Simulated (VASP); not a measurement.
```yaml
crystal:
  lattice:
    - [1.69478, -2.93545, 0.00000]
    - [1.69478, 2.93545, 0.00000]
    - [0.00000, 0.00000, 5.70532]
  atoms:
    - { symbol: Ti, position: [0.00000, 0.00000, 0.00000] }
    - { symbol: S, position: [0.33333, 0.66667, 0.24971] }
    - { symbol: S, position: [0.66667, 0.33333, 0.75029] }
```

Calculation: PBE GGA with D3 dispersion (zero damping), VASP's PBE PAW potentials (set 64) (plane waves; VASP). Settings: 520 eV cut-off, 12×12×6 Γ-centred mesh, tetrahedra with Blöchl corrections, potentials Ti_sv S.

Task: Tabulate the total density of states (states/eV per cell) against energy (eV; zero at the valence-band maximum or, without a gap, the Fermi level).

Result: 
```
E (eV) | DOS (states/eV)
    -9.98 |  0.00
    -9.78 |  0.00
    -9.67 |  0.00
    -9.46 |  0.00
    -9.26 |  0.00
    -9.15 |  0.00
    -8.94 |  0.00
    -8.84 |  0.00
    -8.63 |  0.00
    -8.42 |  0.00
    -8.32 |  0.00
    -8.11 |  0.00
    -7.90 |  0.00
    -7.80 |  0.00
    -7.59 |  0.00
    -7.48 |  0.00
    -7.27 |  0.00
    -7.07 |  0.00
    -6.96 |  0.00
    -6.75 |  0.00
    -6.54 |  0.00
    -6.44 |  0.00
    -6.23 |  0.00
    -6.02 |  0.00
    -5.92 |  0.00
    -5.71 |  0.00
    -5.61 |  0.00
    -5.40 |  0.06
    -5.19 | #### 1.05
    -5.08 | ##### 1.24
    -4.88 | ###### 1.52
    -4.67 | ######### 2.27
    -4.56 | ########### 2.81
    -4.36 | ################# 4.29
    -4.15 | ######### 2.40
    -4.04 | ######## 2.12
    -3.83 | ####### 1.80
    -3.73 | ##### 1.38
    -3.52 | ######## 1.97
    -3.31 | ######## 2.16
    -3.21 | ######## 2.17
    -3.00 | ############# 3.28
    -2.79 | ############################## 7.67
    -2.69 | ########################## 6.77
    -2.48 | ########## 2.54
    -2.37 | ########## 2.68
    -2.17 | ######### 2.30
    -1.96 | ########## 2.50
    -1.85 | ########## 2.64
    -1.64 | ########### 2.94
    -1.44 | ########### 2.94
    -1.33 | ########## 2.58
    -1.12 | ###### 1.49
    -0.91 | #### 1.14
    -0.81 | #### 0.99
    -0.60 | ### 0.74
    -0.50 | ## 0.61
    -0.29 | ## 0.39
    -0.08 | # 0.15
     0.03 | # 0.27
     0.23 | #### 1.10
     0.44 | ####### 1.88
     0.55 | ########## 2.64
     0.76 | ############# 3.28
     0.96 | ####### 1.74
     1.07 | ###### 1.60
     1.28 | ####### 1.68
     1.38 | ########### 2.87
     1.59 | ######################## 6.18
     1.80 | ###################### 5.61
     1.90 | ###################### 5.66
     2.11 | ## 0.55
     2.32 |  0.00
     2.42 |  0.00
     2.63 |  0.00
     2.74 |  0.07
     2.94 | ############ 3.01
     3.15 | ############## 3.63
     3.26 | ########### 2.91
     3.47 | ##### 1.32
```
Within 2 eV below the Fermi level the largest weight inside VASP's projection spheres is S p, then Ti d.

The compound is TiS2 in the 1T layered structure. It was relaxed first.
